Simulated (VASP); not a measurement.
A 63-atom supercell of ZnS (zinc blende) holds Zn vacancy in charge state +0. It is relaxed twice: without spin polarisation (0 μB), and spin-polarised with the total moment held at 2 μB. These are PBE GGA, VASP's PBE PAW potentials (set 64) (plane waves; VASP) values and carry that method's errors. Settings: PREC = Normal, LREAL = Auto, ISYM = 0, EDIFF = 1E-5, 400 eV cut-off, 1×1×1 Γ-centred mesh, Gaussian smearing of 0.050 eV, potentials Zn S.

The supercell is sampled at Γ alone, which is coarse: total energies, pressure and levels can be off, energies of defects by several tenths of an eV.

Which spin state lies lower, and by how much?

The state with 2 μB lies lower, by 0.04 eV in energies extrapolated to zero smearing. That is within the error of the method, and the smearing's entropy terms (0.08 eV at 0 μB, 0.04 eV at 2 μB) are as large as the difference. Both relaxations stayed close to the symmetric structure, with electrons spread by the smearing over a partly filled degenerate level of the vacancy. A Jahn–Teller distortion, which was not tried, could lower either state and change their order. A spin-polarised state with opposite moments that sum to zero was not tried, and could lie lower than the unpolarised one.

The cell is a supercell with a defect, built from ZnS (zinc blende).
